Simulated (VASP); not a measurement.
Write the native input for VASP 6.6.1 that does the following.

```
Task                   : single point
Functional             : PBE
Potentials or basis    : VASP PAW PBE potentials, release 64 (Zr_sv, Ta_pv, O)
Cutoff                 : 520 eV
k mesh                 : 4 × 4 × 4
Occupations            : gaussian, width 0.1 eV
Spin                   : no spin polarisation
Dipole correction      : no
Further INCAR settings : ALGO = Normal; EDIFF = 1e-06; NBANDS = 46
```

The structure of Zr2TaO6 lies in POSCAR:

```
Zr2TaO6
1.0
    0.0000000000      3.5626769900      3.5626769900
    3.5626769900      0.0000000000      3.5626769900
    3.5626769900      3.5626769900      0.0000000000
Zr Ta O
2 1 6
Direct
    0.2500000000      0.2500000000      0.2500000000
    0.7500000000      0.7500000000      0.7500000000
    0.0000000000      0.0000000000      0.0000000000
    0.7603700000      0.2396300000      0.2396300000
    0.2396300000      0.7603700000      0.2396300000
    0.2396300000      0.7603700000      0.7603700000
    0.7603700000      0.2396300000      0.7603700000
    0.2396300000      0.2396300000      0.7603700000
    0.7603700000      0.7603700000      0.2396300000
```

The cell was built by a generator and needn't be a form met in nature.

The cell isn't the ideal one: species swapped into the K2PdCl6 type (Fm-3m, No. 225).

The input as run:

INCAR

```
SYSTEM = Zr2TaO6
PREC = Accurate
ENCUT = 520
EDIFF = 1E-6
ISMEAR = 0
SIGMA = 0.1
LREAL = .False.
LASPH = .True.
NELM = 80
ALGO = Normal
ISIF = 2
LWAVE = .False.
LCHARG = .False.
GGA = PE
NBANDS = 46
```

KPOINTS

```
Automatic mesh
0
Gamma
  4 4 4
  0 0 0
```

Potentials or basis: VASP PAW PBE potentials, release 64 (Zr_sv, Ta_pv, O).

Launch:

```console
$ cat potpaw_PBE.64/Zr_sv/POTCAR potpaw_PBE.64/Ta_pv/POTCAR potpaw_PBE.64/O/POTCAR > POTCAR
$ mpirun -np 1 vasp_std > vasp.out
```

It gave:

The pressure is 89.4 GPa, the largest force is 14.825 eV/Å and the band gap on the k mesh is none (metal or under the smearing width).

Caveat: the k mesh is coarse (spacing up to 0.38 Å⁻¹), so the values aren't converged; the pressure on the cell as given is tens of GPa; an odd number of electrons without spin polarisation forces a metal; a magnetic or distorted state may lie lower.

Run time: 44 s on 1 thread of Intel(R) Xeon(R) Platinum 8488C (Sapphire Rapids), on a shared host, peak memory 0.25 GiB.
